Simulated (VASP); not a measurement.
All values below come from PBEsol GGA, VASP's PBE PAW potentials (set 64) (plane waves; VASP 6.6.1). For the alloy's cell: Run with 400 eV cut-off, 8×8×15 Γ-centred mesh, tetrahedra with Blöchl corrections, potentials Pt Au.

```json
[
 {"end member": "Au (fcc)", "E (eV/atom)": "-3.9238", "V (Å³/atom)": "16.99", "gap (eV)": "0.00"},
 {"end member": "Pt (fcc)", "E (eV/atom)": "-6.9625", "V (Å³/atom)": "15.00", "gap (eV)": "0.00"}
]
```

An ordered cell with a fraction 0.75 of the second end member relaxes to

```cif
data_Au2Pt6
_chemical_formula_sum 'Pt6 Au2'
_space_group_name_H-M_alt 'Cmmm'
_space_group_IT_number 65
_space_group_name_Hall '-C 2 2'
_cell_length_a 5.57432
_cell_length_b 7.99676
_cell_length_c 2.77552
_cell_angle_alpha 90.000
_cell_angle_beta 90.000
_cell_angle_gamma 90.000
loop_
_space_group_symop_operation_xyz
  'x, y, z'
  '-x, -y, -z'
  '-x, -y, z'
  'x, y, -z'
  'x, -y, -z'
  '-x, y, z'
  '-x, y, -z'
  'x, -y, z'
  'x+1/2, y+1/2, z'
  '-x+1/2, -y+1/2, -z'
  '-x+1/2, -y+1/2, z'
  'x+1/2, y+1/2, -z'
  'x+1/2, -y+1/2, -z'
  '-x+1/2, y+1/2, z'
  '-x+1/2, y+1/2, -z'
  'x+1/2, -y+1/2, z'
loop_
_atom_site_label
_atom_site_type_symbol
_atom_site_symmetry_multiplicity
_atom_site_Wyckoff_symbol
_atom_site_fract_x
_atom_site_fract_y
_atom_site_fract_z
_atom_site_occupancy
Pt1 Pt 2 a 0.00000 0.00000 0.00000 1
Pt2 Pt 4 f 0.25000 0.25000 0.50000 1
Au1 Au 2 b 0.00000 0.50000 0.00000 1
```
(The calculation used a cell of 4 atoms; values per cell refer to that cell.)

Unless said otherwise, spin-orbit coupling is left out, though it shifts the bands of the heavy elements here.

Question: Estimate the mixing energy, the deviation from a linear volume and the gap.

Answer: Its energy is -6.1606 eV/atom, so the mixing energy is 42 meV/atom. The volume of 15.47 Å³/atom lies -0.2 % from the linear mean. The cell is without a gap at this level.
